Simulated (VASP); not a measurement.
# Pd in VASP: electric field gradients with PBE

Aim: the electric field gradients of Pd with PBE.

Everything below comes from runs of VASP 6.6.1. Logs are shortened: lines on timing, memory, paths and dates and some standing lists are left out, and cuts for length are marked.

### Step 1. The cell of the first run

The cell holds a slab with vacuum, 7 atoms: a = 2.753 Å, b = 2.753 Å, c = 25.679 Å, α = 90.00°, β = 90.00°, γ = 90.00°.

### Step 2. Electric field gradients, PBE

Input file INCAR:

```
ALGO = Normal ; EDIFF = 1E-8
ENCUT = 520 ; GGA = PE
ISIF = 2 ; ISMEAR = -1
LASPH = T ; LCHARG = F
LEFG = T ; LREAL = F
LWAVE = F ; NBANDS = 44
NELM = 80 ; PREC = Accurate
SIGMA = 0.2
```

Input file KPOINTS:

```
k-points
0
Gamma
  16 16 1
```

Input file POSCAR:

```
Pd
1.0
    2.7527666992      0.0000000000      0.0000000000
    0.0000000000      2.7527666992      0.0000000000
    0.0000000000      0.0000000000     25.6790000000
Pd
7
Direct
    0.0000000000      0.0000000000      0.7315583422
    0.5000000000      0.5000000000      0.6543238464
    0.0000000000      0.0000000000      0.5758012380
    0.5000000000      0.5000000000      0.5000000000
    0.0000000000      0.0000000000      0.4241987620
    0.5000000000      0.5000000000      0.3456761536
    0.0000000000      0.0000000000      0.2684416578
```

Potentials or basis: VASP PAW PBE potentials, release 64 (Pd).

The run is started by

```bash
> cat potpaw_PBE.64/Pd/POTCAR > POTCAR
> mpirun -np 1 vasp_std > vasp.out
```

OUTCAR:

```text
EDIFF = 1E-8
   ENCUT = 520
   GGA = PE
   ISIF = 2
   ISMEAR = -1
   LASPH = T
   LREAL = F
   NELM = 80
   PREC = Accurate

 ion  position               nearest neighbor table
   1  0.000  0.000  0.732-   2 2.78   2 2.78   2 2.78   2 2.78
   2  0.500  0.500  0.654-   1 2.78   1 2.78   1 2.78   1 2.78   3 2.80   3 2.80   3 2.80   3 2.80

   3  0.000  0.000  0.576-   4 2.75   4 2.75   4 2.75   4 2.75   2 2.80   2 2.80   2 2.80   2 2.80

   4  0.500  0.500  0.500-   3 2.75   5 2.75   3 2.75   5 2.75   3 2.75   5 2.75   3 2.75   5 2.75

   5  0.000  0.000  0.424-   4 2.75   4 2.75   4 2.75   4 2.75   6 2.80   6 2.80   6 2.80   6 2.80

   6  0.500  0.500  0.346-   7 2.78   7 2.78   7 2.78   7 2.78   5 2.80   5 2.80   5 2.80   5 2.80

   7  0.000  0.000  0.268-   6 2.78   6 2.78   6 2.78   6 2.78

  LATTYP: Found a simple tetragonal cell.
 ALAT       =     2.7527666992
 C/A-ratio  =     9.3284331024

  Lattice vectors:

 A1 = (   2.7527666992,   0.0000000000,   0.0000000000)
 A2 = (   0.0000000000,   2.7527666992,   0.0000000000)
 A3 = (   0.0000000000,   0.0000000000,  25.6790000000)

Analysis of symmetry for initial positions (statically):
=====================================================================
 Subroutine PRICEL returns:
 Original cell was already a primitive cell.

 Routine SETGRP: Setting up the symmetry group for a
 simple tetragonal supercell.

 Subroutine GETGRP returns: Found 16 space group operations
 (whereof 16 operations were pure point group operations)
 out of a pool of 16 trial point group operations.

The static configuration has the point symmetry D_4h.

Analysis of symmetry for dynamics (positions and initial velocities):
=====================================================================
 Subroutine PRICEL returns:
 Original cell was already a primitive cell.

 Routine SETGRP: Setting up the symmetry group for a
 simple tetragonal supercell.

 Subroutine GETGRP returns: Found 16 space group operations
 (whereof 16 operations were pure point group operations)
 out of a pool of 16 trial point group operations.

The dynamic configuration has the point symmetry D_4h.

 Subroutine INISYM returns: Found 16 space group operations
 (whereof 16 operations are pure point group operations),
 and found     1 'primitive' translations

----------------------------------------------------------------------------------------

                                     Primitive cell

  volume of cell :     194.5884

  direct lattice vectors                    reciprocal lattice vectors
     2.752766699  0.000000000  0.000000000     0.363270887  0.000000000  0.000000000
     0.000000000  2.752766699  0.000000000     0.000000000  0.363270887  0.000000000
     0.000000000  0.000000000 25.679000000     0.000000000  0.000000000  0.038942326

  length of vectors
     2.752766699  2.752766699 25.679000000     0.363270887  0.363270887  0.038942326

  position of ions in fractional coordinates (direct lattice)
     0.000000000  0.000000000  0.731558342
     0.500000000  0.500000000  0.654323846
     0.000000000  0.000000000  0.575801238
     0.500000000  0.500000000  0.500000000
     0.000000000  0.000000000  0.424198762
     0.500000000  0.500000000  0.345676154
     0.000000000  0.000000000  0.268441658

  ion indices of the primitive-cell ions
   primitive index   ion index
                 1           1
                 2           2
                 3           3
                 4           4
                 5           5
                 6           6
                 7           7

----------------------------------------------------------------------------------------

[... 65 lines left out ...]
   LSORBIT =      F    spin-orbit coupling
   LASPH  =      T    aspherical Exc in radial PAW
   ENCUT  =  520.0 eV  38.22 Ry    6.18 a.u.   5.12  5.12 47.75*2*pi/ulx,y,z
   NELM   =     80;   NELMIN=  2; NELMDL= -5     # of ELM steps
   EDIFF  = 0.1E-07   stopping-criterion for ELM
   LREAL  =      F    real-space projection
   EDIFFG = 0.1E-06   stopping-criterion for IOM
   NSW    =      0    number of steps for IOM
   IBRION =     -1    ionic relax: 0-MD 1-quasi-New 2-CG
   NFREE  =      0    steps in history (QN), initial steepest desc. (CG)
   ISIF   =      2    stress and relaxation
   ISYM   =      2    0-nonsym 1-usesym 2-fastsym
   POTIM  = 0.5000    time-step for ionic-motion
   TEBEG  =    0.0;   TEEND  =   0.0 temperature during run
   PSTRESS=    0.0 pullay stress
   NELECT =      70.0000    total number of electrons
   NUPDOWN=      -1.0000    fix difference up-down
   EMIN   =  10.00;   EMAX   =-10.00  energy-range for DOS
   EFERMI =   0.00;   METHOD = LEGACY
   ISMEAR =    -1;   SIGMA  =   0.20  broadening in eV -4-tet -1-fermi 0-gaus
   EFERMI_NEDOS =   21; number of points for ismear=-14 and -15
   IALGO  =     38    algorithm
   IMIX   =      4    mixing-type and parameters
     AMIX     =   0.40;   BMIX     =  1.00
     AMIX_MAG =   1.60;   BMIX_MAG =  1.00
  volume/ion in A,a.u.               =      27.80       187.59
  Fermi-wavevector in a.u.,A,eV,Ry     =   1.164310  2.200226 18.444292  1.355617
  Thomas-Fermi vector in A             =   2.300849
   LORBIT       =      0    0 simple, 1 ext, 2 COOP (PROOUT), +10 PAW based schemes
   GGA     = PE    functional components
   LHFCALC =     F    Hartree Fock is set to
   AEXX    =    0.0000 exact exchange contribution
   IVDW    =     0    specifies the selected vdW correction
   LEPSILON=     F    determine dielectric tensor
   LRPA    =     F    only Hartree local field effects (RPA)
 non-spin polarized calculation
  energy-cutoff  :      520.00
  volume of cell :      194.59
 maximum number of plane-waves:      5288
   NGX = 11   NGY = 11   NGZ = 95

 number of electron      70.0000037 magnetization

 Free energy of the ion-electron system (eV)
  ---------------------------------------------------
  ext. energy  EPLUGINS =         0.00000000
  ---------------------------------------------------
  free energy    TOTEN  =       -35.88898026 eV

  energy without entropy =      -34.49461603  energy(sigma->0) =      -35.19179815

 E-fermi :   2.8579     XC(G=0):  -7.7698

 val. band max:        2.8578966655   @ k =   0.1875   0.0000   0.0000
 cond. band min:       2.8593665005   @ k =   0.3125   0.2500   0.0000
 fundamental gap:      0.0014698350
 Fermi energy:         2.8579159924

 k-point     1 :       0.0000    0.0000    0.0000
  band No.  band energies     occupation
      1      -4.0410      2.00000
      2      -3.3531      2.00000
      3      -2.5772      2.00000
      4      -2.4129      2.00000
      5      -2.1475      2.00000
      6      -2.1097      2.00000
[... 1117 lines left out ...]
     43       8.3704      0.00000
     44       8.3911      0.00000

 [... further k-points ...]

------------------------ aborting loop because EDIFF is reached ----------------------------------------

  FORCE on cell =-STRESS in cart. coord.  units (eV):
  Direction    XX          YY          ZZ          XY          YZ          ZX
  --------------------------------------------------------------------------------------
  -------------------------------------------------------------------------------------
  Total        0.7173726      0.7173726      1.2786977      0.0000000      0.0000000      0.0000000
  in kB        5.9066118      5.9066118     10.5283799      0.0000000      0.0000000      0.0000000
  external PRESSURE =       7.4472012 kB  Pullay stress =       0.0000000 kB

 VOLUME and BASIS-vectors are now :
 -----------------------------------------------------------------------------
  energy-cutoff  :      520.00
  volume of cell :      194.59
      direct lattice vectors                 reciprocal lattice vectors
     2.752766699  0.000000000  0.000000000     0.363270887  0.000000000  0.000000000
     0.000000000  2.752766699  0.000000000     0.000000000  0.363270887  0.000000000
     0.000000000  0.000000000 25.679000000     0.000000000  0.000000000  0.038942326

 POSITION                                       TOTAL-FORCE (eV/Angst)
 -----------------------------------------------------------------------------------
      0.00000      0.00000     18.78569        -0.000000      0.000000     -0.010978
      1.37638      1.37638     16.80238        -0.000000      0.000000      0.007791
      0.00000      0.00000     14.78600        -0.000000     -0.000000      0.360201
      1.37638      1.37638     12.83950        -0.000000     -0.000000      0.000000
      0.00000      0.00000     10.89300        -0.000000     -0.000000     -0.360201
      1.37638      1.37638      8.87662         0.000000      0.000000     -0.007791
      0.00000      0.00000      6.89331        -0.000000     -0.000000      0.010978
 -----------------------------------------------------------------------------------
    total drift:                                0.000000      0.000000      0.000000

  FREE ENERGIE OF THE ION-ELECTRON SYSTEM (eV)
  ---------------------------------------------------
  free  energy   TOTEN  =       -35.8889802600 eV

  energy  without entropy=      -34.4946160304  energy(sigma->0) =      -35.19179815

 Electric field gradients (V/A^2)
---------------------------------------------------------------------
 ion       V_xx      V_yy      V_zz      V_xy      V_xz      V_yz
---------------------------------------------------------------------
   1       1.712     1.712    -3.424     0.000     0.000    -0.000
   2      -0.909    -0.909     1.818     0.000     0.000     0.000
   3       0.726     0.726    -1.452     0.000    -0.000     0.000
   4      -0.173    -0.173     0.346     0.000     0.000     0.000
   5       0.726     0.726    -1.452     0.000     0.000    -0.000
   6      -0.909    -0.909     1.818    -0.000     0.000     0.000
   7       1.712     1.712    -3.424    -0.000    -0.000    -0.000
---------------------------------------------------------------------

 Electric field gradients after diagonalization (V/A^2)
 (convention: |V_zz| > |V_xx| > |V_yy|)
----------------------------------------------------------------------
 ion       V_xx      V_yy      V_zz     asymmetry (V_yy - V_xx)/ V_zz
----------------------------------------------------------------------
   1       1.712     1.712    -3.424       0.000
   2      -0.909    -0.909     1.818       0.000
   3       0.726     0.726    -1.452       0.000
   4      -0.173    -0.173     0.346       0.000
   5       0.726     0.726    -1.452       0.000
   6      -0.909    -0.909     1.818       0.000
   7       1.712     1.712    -3.424       0.000
----------------------------------------------------------------------

           NMR quadrupolar parameters

 Cq : quadrupolar parameter    Cq=e*Q*V_zz/h
 eta: asymmetry parameters     (V_yy - V_xx)/ V_zz
 Q  : nuclear electric quadrupole moment in mb (millibarn)
----------------------------------------------------------------------
 ion       Cq(MHz)       eta       Q (mb)
----------------------------------------------------------------------
   1      -0.008       0.000       1.000
   2       0.004       0.000       1.000
   3      -0.004       0.000       1.000
   4       0.001       0.000       1.000
   5      -0.004       0.000       1.000
   6       0.004       0.000       1.000
   7      -0.008       0.000       1.000
----------------------------------------------------------------------
```

Run time: 4.7 min. Hardware: 1 thread of Intel Xeon 6975P-C (Granite Rapids), shared host; peak memory 0.42 GiB.

Results:

- Free energy: -35.8890 eV
- Largest force: 0.360 eV/Å
- Band gap on the k mesh: zero (bands 35 and 36 overlap by 1.09 eV)
- Largest electric field gradient by atom: Pd -3.4, +1.8, -1.5, +0.3 (each value once) V/Å²

Forces on the atoms (eV/Å):
```
Pd   0.000  0.000 -0.011
Pd   0.000  0.000  0.008
Pd   0.000  0.000  0.360
Pd   0.000  0.000  0.000
Pd   0.000  0.000 -0.360
Pd   0.000  0.000 -0.008
Pd   0.000  0.000  0.011
```

Levels at points of the mesh, in eV from the Fermi level:
```tsv
k point	band 32	band 33	band 34	band 35	band 36	band 37	band 38	band 39
(0.00, 0.00, 0.00)	-0.66	-0.56	-0.31	-0.19	-0.19	-0.13	-0.10	0.10
(0.50, 0.00, 0.00)	-0.32	-0.23	-0.20	-0.17	1.27	1.51	1.85	2.06
(0.50, 0.50, 0.00)	0.29	0.29	0.60	0.60	3.88	3.88	5.16	5.16
```

Electric field gradients, principal values (V/Å²):
```csv
atom,least,middle,greatest (by size)
1 Pd,1.712,1.712,-3.424
2 Pd,-0.909,-0.909,1.818
3 Pd,0.726,0.726,-1.452
4 Pd,-0.173,-0.173,0.346
5 Pd,0.726,0.726,-1.452
6 Pd,-0.909,-0.909,1.818
7 Pd,1.712,1.712,-3.424
```

Caveat: there is no dipole correction, which matters where the two faces differ; without QUAD_EFG the Cq values of the log hold for a quadrupole moment of 1 mb, not for the nuclei.
